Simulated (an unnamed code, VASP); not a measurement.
# Cross-check of NiO2 (1T-NiO2 bilayer, AA) between VASP and the unnamed code

Wanted: the spread between two codes on one cell, functional and k mesh. Of the first pair: The structure shown is the start of the unnamed-code relaxation below; VASP solves that cell, so the two are compared at the walk's first step.

Program: the unnamed code. Level of theory: plane waves, with VASP 6.6.1 beside it; PBE with D3(BJ). Results are calculated unless marked as measured.

## 1. The structure

The cell holds 6 atoms: 4 O and 2 Ni. Cell: a = 2.590 Å, b = 2.590 Å, c = 37.559 Å, α = 90.0°, β = 90.0°, γ = 120.0°. Vacuum lies along c. The height across the vacuum is the one that the program set for its solve, not the one typed.

## 2. The unnamed code: relaxation, PBE with D3(BJ)

The unnamed code runs on its default PAW (the set named soft_2) files.

The two programs are compared at the cell with which this relaxation starts, whose forces are those of its first step.

File input.yaml:

```yaml
crystal:
  lattice:
    - [2.589848, 0.0, 0.0]
    - [-1.294924, 2.2428741599, 0.0]
    - [0.0, 0.0, 20.8796383986]
  atoms:
    - { symbol: O, position: [0.6666666667, 0.3333333333, 0.3352548481] }
    - { symbol: Ni, position: [0.0, 0.0, 0.3829046004] }
    - { symbol: O, position: [0.3333333333, 0.6666666667, 0.4305543529] }
    - { symbol: O, position: [0.6666666667, 0.3333333333, 0.5694456471] }
    - { symbol: Ni, position: [0.0, 0.0, 0.6170953996] }
    - { symbol: O, position: [0.3333333333, 0.6666666667, 0.6647451519] }
  periodic: [true, true, false]
kpoints:
  mp_grid: { grid: [12, 12, 1] }
hamiltonian:
  xc: pbe
  dispersion: d3bj
scf:
  occupations: { method: fermi_dirac, width: 0.05 }
relax:
  f_tol: 0.01
  max_steps: 90
  cell: {}
```

Launch:

```sh
> dft run input.yaml --threads 4 --pin off --max-ram 8192MiB --backend cpu --events-out ev --progress --plain --runs-dir out
```

Numbers of over 12 decimals in the logs are rounded to 6 here.

Log:

```text
Warning: crystal.periodic: the lattice vector that does not repeat stood 0.000° off the slab's normal, 20.880 Å along it as the deck builds it. The run solves the slab on a vector along the normal, 37.559 Å long, with every atom where it was (on the deck's vector they left 14.00 Å outside them, and the widest stretch free of ions among them is 2.90 Å). A fractional position that the run reports is one of the run's ce [...]
crystal.periodic: the lattice vector that does not repeat stood 0.000° off the slab's normal, 20.880 Å along it as the deck builds it. The run solves the slab on a vector along the normal, 37.559 Å long, with every atom where it was (on the deck's vector they left 14.00 Å outside them, and the widest stretch free of ions among them is 2.90 Å). A fractional position that the run reports is one of the run's cell, which [...]
Engine: dft, x86_64-unknown-linux-gnu
Pseudopotentials: kind: paw
Pseudopotential: O, paw, valence charge 6, recommended cutoff 420 eV (normal), O.paw
Pseudopotential: Ni, paw, valence charge 18, recommended cutoff 420 eV (normal), Ni.paw
Functional definition: PBE
  parameter kappa = 0.804
  parameter beta = 0.066725
  exchange = pbe_x(kappa = kappa, mu = beta*pi^2/3)
  correlation = pbe_c(beta = beta)
Crystal: 6 atoms, lattice volume = 218.171 Å³
Basis set: ecut = 420 eV, 4379 PW (Γ), exchange–correlation on 36×36×512 points (8 copies of the dense FFT grid, shifted against one another)
Bands: 36, of which v1, the nominal top of the filled ones, is band 30 counted from 1 (29 counted from 0)
Symmetry: 12 space group operations
Space group: P-3m1 (ITA 164), of the structure as read, at distance tolerance 6.0e-5 Å
k-points: 19 of 144
Non-local potential: O, projectors of the file, l = 0: 2, l = 1: 2, l = 2: 1
Non-local potential: Ni, projectors of the file, l = 0: 3, l = 1: 2, l = 2: 3, l = 3: 1
PAW form: soft (Blöchl's): semilocal exchange-correlation on the pseudo side does not see the compensation charge
PAW one-centre angular grid: O, 110 points (default); XC on 64 Gauss nodes
PAW one-centre angular grid: Ni, 590 points (default); XC on 64 Gauss nodes
Initial density: superposition of atomic densities (neutral atoms: chi_scale 0, normalization atom), corrected by the library's trained network
Initial wavefunctions: pseudopotential atomic-orbital guess
Functional: x = pbe(κ = 0.804, μ = 0.219515), c = pbe(β = 0.066725)
SCF iter   1: F=—  HF=-13943.043874 eV  |F-HF|=—  |Δ(HF+E_count)|=         —  Δρ=7.44e-3  dr2=8.26e-2  ethr=1.77e-3  ⟨swp⟩=15.1  Hψ=4945  notcnv=0
[...]
SCF iter   2: F=—  HF=-13944.268541 eV  |F-HF|=—  |Δ(HF+E_count)|=   6.84e-3  Δρ=1.77e-4  dr2=5.37e-6  ethr=1.89e-8  ⟨swp⟩=3.5  Hψ=1587  notcnv=0
SCF iter   3: F=—  HF=-13944.271301 eV  |F-HF|=—  |Δ(HF+E_count)|=   2.76e-3  Δρ=1.26e-4  dr2=2.55e-5  ethr=8.95e-9  ⟨swp⟩=3.5  Hψ=1681  notcnv=0  recentre
SCF iter   4: F=—  HF=-13944.272087 eV  |F-HF|=—  |Δ(HF+E_count)|=   7.87e-4  Δρ=2.92e-5  dr2=3.85e-7  ethr=8.95e-9  ⟨swp⟩=3.1  Hψ=1380  notcnv=0
SCF iter   5: F=—  HF=-13944.272304 eV  |F-HF|=—  |Δ(HF+E_count)|=   2.17e-4  Δρ=3.83e-6  dr2=3.34e-8  ethr=6.42e-10  ⟨swp⟩=2.9  Hψ=1347  notcnv=0
SCF iter   6: F=—  HF=-13944.272305 eV  |F-HF|=—  |Δ(HF+E_count)|=   1.08e-6  Δρ=4.46e-6  dr2=7.60e-8  ethr=5.57e-11  ⟨swp⟩=3.2  Hψ=1379  notcnv=0
SCF iter   7: F=—  HF=-13944.272307 eV  |F-HF|=—  |Δ(HF+E_count)|=   1.71e-6  Δρ=8.88e-7  dr2=1.27e-9  ethr=5.57e-11  ⟨swp⟩=2.1  Hψ=904  notcnv=0
SCF iter   8: F=—  HF=-13944.272307 eV  |F-HF|=—  |Δ(HF+E_count)|=   3.25e-7  Δρ=2.18e-7  dr2=1.04e-10  ethr=2.12e-12  ⟨swp⟩=3.3  Hψ=1666  notcnv=0
SCF iter   9: F=-13944.272307 eV  HF=-13944.272307 eV  |F-HF|=8.73e-11  |Δ(HF+E_count)|=   3.17e-9  Δρ=8.37e-8  dr2=2.01e-11  ethr=1.00e-12  ⟨swp⟩=10.0  Hψ=4607  notcnv=0
SCF 10 converged in 9 iterations: F = -13944.272307 eV  dr2 = 2.01e-11
relax step  10: F+E_penalty+E_count = -13944.27230704 eV  Δ(F+E_penalty+E_count) = -7.317e-3 eV  max|allowed force component| = 2.247e-3 eV/Å  Δτ_max = 0.0000 Å  P = +0.062 N/m  Ω = 257.142 Å³  fix = [c, alpha, beta]  reactions: c +0.000 N/m  stress off target by 6.23e-2 N/m on what of the cell is left free  SCF on the basis re-selected at this cell (its energy is not comparable with the rows above)  (9 SCF iters)
[...]
relax step  11: F+E_penalty+E_count = -13944.27217168 eV  Δ(F+E_penalty+E_count) = +1.354e-4 eV  max|allowed force component| = 6.353e-5 eV/Å  Δτ_max = 0.0013 Å  P = +0.001 N/m  Ω = 257.249 Å³  energy of the carried Pulay correction = -1.428e-4 eV  fix = [c, alpha, beta]  reactions: c +0.000 N/m  (8 SCF iters, dr2 threshold 3.41e-9 eV, accepted)
[...]
relax step  12: F+E_penalty+E_count = -13944.27232045 eV  Δ(F+E_penalty+E_count) = -1.488e-4 eV  max|allowed force component| = 7.563e-5 eV/Å  Δτ_max = 0.0000 Å  P = +0.002 N/m  Ω = 257.249 Å³  fix = [c, alpha, beta]  reactions: c +0.000 N/m  stress off target by 1.63e-3 N/m on what of the cell is left free  SCF on the basis re-selected at this cell (its energy is not comparable with the rows above)  (7 SCF iters)
basis re-selected at this cell: Δ(F+E_penalty+E_count) = -1.488e-4 eV, ΔP = +0.001 N/m vs the last step (what re-selecting the basis moved, of the pressure what is left beyond the Pulay correction that the steps carried, after the strain that the cell walked since its last selection, with what the two solves' SCF thresholds leave and, on support functions, any second-order correction that the steps lacked; it is no m [...]
SCF converged after 7 iterations
Free energy (F): -13944.272320 eV
Harris-Foulkes:  -13944.272320 eV  (|F-HF|=7.70e-8)
Internal energy: -13944.272315 eV  (E = F + TS)
E sigma→0 (E₀):  -13944.272318 eV
Entropy (-TS):   -0.000005 eV (-0.001 meV/atom)
Fermi energy:    -7.419496 eV
--- Per-component energies (eV) ---
  E_band       = -1918.851096
  E_kinetic    = 1246.619207
  E_local      = -329668.880156  (includes V_loc(G=0)·N_el)
  E_nonlocal   = 1444.155071
  E_hartree    = 163400.896438
  E_xc         = -461.874311
  E_vxc        = -591.518720  (∫ρ·V_xc dr)
  E_paw        = -3868.302631  (= ΣΔE_a)
  E_vpaw       = -1151.030389  (= ΣTr[D̂ρ^β])
  E_aug_tail   = 0.009612  (compensation charges beyond the density's cutoff)
  E_ewald      = 153963.882552
  E_disp       = -0.778098  (pairwise vdW)
  E_smearing   = -0.000005  (= −TS)
  E_closure    = 0.000000  (closes the sum)
  Σ components = -13944.272320   (vs F -13944.272320, Δ=0.00e0)
--- Forces (eV/Å), atoms counted from 1 ---
  atom   1  O      0.00000000     0.00000000    -0.00002378
  atom   2  Ni     0.00000000    -0.00000000     0.00002853
  atom   3  O      0.00000000    -0.00000000     0.00007563
  atom   4  O      0.00000000     0.00000000    -0.00007563
  atom   5  Ni     0.00000000     0.00000000    -0.00002853
  atom   6  O      0.00000000    -0.00000000     0.00002378
  max |Σ_I F_I| component: 3.24e-17 eV/Å
--- 2D stress c σ (N/m, compression-positive) ---
        0.001633      -0.000000      -0.000000
       -0.000000       0.001633      -0.000000
       -0.000000      -0.000000       0.000000
  P = ½ c Tr σ = 0.0016 N/m
--- Relaxed structure (9 steps of the walk, 9 accepted, 3 SCFs on fresh bases) ---
  F+E_penalty+E_count = -13944.27232045 eV   max|allowed force component| = 7.563e-5 eV/Å   (the final SCF, on the basis selected at the relaxed cell)
  cell:  # Å, volume = 257.2487 Å³
    - [2.812242, 0.0, 0]
    - [-1.406121, 2.435473, 0]
    - [0, 0, 37.559277]
  atoms:
    - { symbol: O, position: [0.666667, 0.333333, 0.193371] }
    - { symbol: Ni, position: [6.107004950206953e-18, 0, 0.218551] }
    - { symbol: O, position: [0.333333, 0.666667, 0.243634] }
    - { symbol: O, position: [0.666667, 0.333333, 0.312278] }
    - { symbol: Ni, position: [-6.107004950208829e-18, 0, 0.337361] }
    - { symbol: O, position: [0.333333, 0.666667, 0.362541] }
```

Run time: 24 s. Hardware: 4 threads of Intel Xeon Platinum 8488C (Sapphire Rapids), shared host; peak memory 0.72 GiB.

## 3. VASP: single point, PBE with D3(BJ), start cell, pair 1

The same cell, functional, mesh and smearing now go to VASP, with its own data sets.

Lines of VASP's logs that name or quote its potential files are left out.

File INCAR:

```
SYSTEM = NiO2
PREC = Accurate
ENCUT = 520
EDIFF = 1E-06
NELM = 120
ISMEAR = -1
SIGMA = 0.05
LREAL = .FALSE.
ALGO = Normal
GGA = PE
IVDW = 12
NBANDS = 28
LASPH = .TRUE.
LORBIT = 11
LWAVE = .FALSE.
LCHARG = .FALSE.
ISIF = 2
LDIPOL = .TRUE.
IDIPOL = 3
DIPOL = 0.5 0.5 0.278
LVHAR = .TRUE.
GGA_COMPAT = .FALSE.
EFERMI = MIDGAP
NELMDL = -8
KPAR = 2
```

File POSCAR:

```
NiO2
1.0
    2.5898480000      0.0000000000      0.0000000000
   -1.2949240000      2.2428740000      0.0000000000
    0.0000000000      0.0000000000     37.5592770000
O Ni
4 2
Direct
    0.6666667410      0.3333334820      0.1863720646
    0.3333332590      0.6666665180      0.2393501611
    0.6666667410      0.3333334820      0.3165614450
    0.3333332590      0.6666665180      0.3695395415
    0.0000000000      0.0000000000      0.2128611262
    0.0000000000      0.0000000000      0.3430505065
```

File KPOINTS:

```
Automatic mesh
0
Gamma
12 12 1
0 0 0
```

The projector-augmented-wave data sets are O and Ni (PBE family, release 64).

Launch:

```sh
> mpirun -np 2 vasp_std
```

Log:

```text
[banner, memory and clock lines left out]
running    2 mpi-ranks, on    1 nodes
 distrk:  each k-point on    1 cores,    2 groups
 distr:  one band on    1 cores,    1 groups

 POSCAR found type information on POSCAR O Ni
 POSCAR found :  2 types and       6 ions
 LDA part: xc-table for (Slater+PW92), standard interpolation
 POSCAR, INCAR and KPOINTS ok, starting setup
 FFT: planning ... GRIDC
 FFT: planning ... GRID_SOFT
 FFT: planning ... GRID
 WAVECAR not read
 entering main loop
       N       E                     dE             d eps       ncg     rms          rms(c)
DAV:   1     0.473889173619E+03    0.47389E+03   -0.19141E+04  1064   0.138E+03
DAV:   2     0.439478295650E+02   -0.42994E+03   -0.40370E+03  1360   0.353E+02
DAV:   3    -0.450561580327E+02   -0.89004E+02   -0.86484E+02  1288   0.185E+02
DAV:   4    -0.483811574716E+02   -0.33250E+01   -0.32982E+01  1212   0.424E+01
DAV:   5    -0.484778319569E+02   -0.96674E-01   -0.96352E-01  1268   0.691E+00
DAV:   6    -0.484807072525E+02   -0.28753E-02   -0.28751E-02  1232   0.109E+00
DAV:   7    -0.484808155951E+02   -0.10834E-03   -0.10834E-03  1476   0.222E-01
DAV:   8    -0.484808180268E+02   -0.24317E-05   -0.24317E-05  1220   0.264E-02    0.454E+01
DAV:   9    -0.539105218163E+02   -0.54297E+01   -0.12370E+02  1512   0.223E+02    0.610E+01
DAV:  10    -0.353741518289E+02    0.18536E+02   -0.27339E+01  1372   0.114E+02    0.198E+01
DAV:  11    -0.336046214303E+02    0.17695E+01   -0.13320E+01  1568   0.834E+01    0.108E+01
DAV:  12    -0.337726354610E+02   -0.16801E+00   -0.40862E+00  1620   0.382E+01    0.421E+00
DAV:  13    -0.335868948057E+02    0.18574E+00   -0.79826E-01  1400   0.119E+01    0.210E+00
DAV:  14    -0.335623103312E+02    0.24584E-01   -0.94727E-02  1624   0.471E+00    0.187E+00
[...]
DAV:  21    -0.335371204805E+02   -0.82282E-05   -0.12575E-05  1116   0.313E-02    0.114E-02
DAV:  22    -0.335371331450E+02   -0.12665E-04   -0.35401E-06   916   0.197E-02    0.648E-03
DAV:  23    -0.335371455516E+02   -0.12407E-04   -0.15396E-06   812   0.121E-02    0.250E-03
DAV:  24    -0.335371559975E+02   -0.10446E-04   -0.30438E-06  1000   0.107E-02    0.650E-03
DAV:  25    -0.335371596779E+02   -0.36804E-05   -0.34425E-07   716   0.607E-03    0.369E-03
DAV:  26    -0.335371617516E+02   -0.20737E-05   -0.15851E-07   712   0.456E-03    0.200E-03
DAV:  27    -0.335371630886E+02   -0.13370E-05   -0.74126E-08   712   0.593E-03    0.689E-04
DAV:  28    -0.335371640589E+02   -0.97034E-06   -0.17125E-07   704   0.250E-03
   1 F= -.34403264E+02 E0= -.34403264E+02  d E =-.463188E-07
```

Hardware: 2 MPI ranks of Intel Xeon Platinum 8375C at 2.90GHz (Ice Lake), shared host.

OUTCAR, selected parts (step 3):

```text
ion  position               nearest neighbor table
   1  0.667  0.333  0.186-   5 1.80   5 1.80   5 1.80
   2  0.333  0.667  0.239-   5 1.80   5 1.80   5 1.80
   3  0.667  0.333  0.317-   6 1.80   6 1.80   6 1.80
   4  0.333  0.667  0.370-   6 1.80   6 1.80   6 1.80
   5  0.000  0.000  0.213-   2 1.80   2 1.80   2 1.80   1 1.80   1 1.80   1 1.80
   6  0.000  0.000  0.343-   4 1.80   4 1.80   4 1.80   3 1.80   3 1.80   3 1.80

  LATTYP: Found a hexagonal cell.
 ALAT       =     2.5898480000
 C/A-ratio  =    14.5025024635

 Subroutine GETGRP returns: Found 12 space group operations
 (whereof  6 operations were pure point group operations)

The static configuration has the point symmetry C_3v.
 The point group associated with its full space group is D_3d.

 Found     19 irreducible k-points:

   k-points           NKPTS =     19   k-points in BZ     NKDIM =     19   number of bands    NBANDS=     28

   dimension x,y,z NGX =    20 NGY =   20 NGZ =  280
   dimension x,y,z NGXF=    40 NGYF=   40 NGZF=  560

   ENCUT  =  520.0 eV  38.22 Ry    6.18 a.u.   4.82  4.82 69.84*2*pi/ulx,y,z

   NELECT =      44.0000    total number of electrons

 k-points in reciprocal lattice and weights: Automatic mesh
   0.00000000  0.00000000  0.00000000       0.007
   0.08333333  0.00000000  0.00000000       0.042
   0.16666667  0.00000000  0.00000000       0.042
   0.25000000  0.00000000  0.00000000       0.042
   0.33333333 -0.00000000  0.00000000       0.042
   0.41666667  0.00000000  0.00000000       0.042
   0.50000000  0.00000000  0.00000000       0.021
   0.08333333  0.08333333  0.00000000       0.042
   0.16666667  0.08333333  0.00000000       0.083
[...]
0.33333333  0.25000000  0.00000000       0.083
   0.33333333  0.33333333  0.00000000       0.014

 dipolmoment           0.000000      0.000000      0.000007 electrons x Angstroem

 average (electrostatic) potential at core
       1 -80.3057       2 -80.3095       3 -80.3094       4 -80.3055       5 -97.6400
       6 -97.6399

 E-fermi :  -4.3680

 k-point     1 :       0.0000    0.0000    0.0000
  band No.  band energies     occupation
    ...
     18      -5.8387      2.00000
     19      -5.8301      2.00000
     20      -5.8301      2.00000
     21      -5.6313      2.00000
     22      -5.4147      2.00000
     23      -2.3430      0.00000
     24      -2.3430      0.00000
     25      -2.3328      0.00000
     26      -2.3328      0.00000
     27       2.6296      0.00000
    ...

 k-point     2 :       0.0833    0.0000    0.0000
  band No.  band energies     occupation
    ...
     18      -6.1483      2.00000
     19      -5.7133      2.00000
     20      -5.7043      2.00000
     21      -5.4468      2.00000
     22      -5.2469      2.00000
     23      -2.6196      0.00000
     24      -2.6157      0.00000
     25      -2.4067      0.00000
     26      -2.3948      0.00000
     27       2.8472      0.00000
    ...

 k-point     3 :       0.1667    0.0000    0.0000
  band No.  band energies     occupation
    ...
     18      -6.1221      2.00000
     19      -5.5473      2.00000
     20      -5.5367      2.00000
     21      -5.3626      2.00000
     22      -5.1706      2.00000
     23      -3.2517      0.00000
     24      -3.1868      0.00000
     25      -2.5382      0.00000
     26      -2.5229      0.00000
     27       3.4722      0.00000
    ...

 Edisp (eV)   -0.86610

  Total      17.55581    17.55581     5.40353     0.00000     0.00000     0.00000
  in kB     128.92437   128.92435    39.68184     0.00000     0.00000     0.00000
  external pressure =       99.18 kB  Pullay stress =        0.00 kB

  energy-cutoff  :      520.00
  volume of cell :      218.17
      direct lattice vectors                 reciprocal lattice vectors
     2.589848000  0.000000000  0.000000000     0.386123047  0.222928261  0.000000000
    -1.294924000  2.242874000  0.000000000     0.000000000  0.445856522  0.000000000
     0.000000000  0.000000000 37.559277000     0.000000000  0.000000000  0.026624581

 POSITION                                       TOTAL-FORCE (eV/Angst)
 -----------------------------------------------------------------------------------
      1.29492      0.74763      7.00000        -0.000000      0.000000     -1.443377
      0.00000      1.49525      8.98982        -0.000000     -0.000000      1.431854
      1.29492      0.74763     11.88982         0.000000     -0.000000     -1.431854
      0.00000      1.49525     13.87964         0.000000      0.000000      1.443377
      0.00000      0.00000      7.99491         0.000000     -0.000000      0.056130
      0.00000      0.00000     12.88473         0.000000     -0.000000     -0.056130
 -----------------------------------------------------------------------------------
    total drift:                                0.000001      0.000000      0.003102

  FREE ENERGIE OF THE ION-ELECTRON SYSTEM (eV)
  ---------------------------------------------------
  free  energy   TOTEN  =       -34.4032642897 eV

  energy  without entropy=      -34.4032642434  energy(sigma->0) =      -34.40326427

 vacuum level on the upper side and lower side of the slab         3.057         3.056

 total charge
# of ion       s       p       d       tot
------------------------------------------
    1        1.599   3.396   0.000   4.995
    2        1.599   3.396   0.000   4.996
    3        1.599   3.396   0.000   4.996
    4        1.599   3.396   0.000   4.995
    5        0.595   1.047   8.380  10.023
    6        0.595   1.047   8.380  10.023
--------------------------------------------------
tot          7.587  15.678  16.761  40.026

[... 3 further parts left out ...]
```

This run has no spin polarisation, so a moment on Ni, if there is one, isn't seen.

(Continued in part 2 of 2.)

[Lines on the potential files, build, host, timing and source positions are cut from VASP's logs without a mark.]

[Logs are printed without paths, hosts, clocks, repeated set-up lines and the standing remarks that a program may print on its own settings, such as how far it seeks lower states.]

[Hosts, paths, dates, database ids (printed as entryN), source tags and the programs' standing remarks are cut or masked in the printed files.]

[VASP runs that did not converge can be left out without a line of their own.]
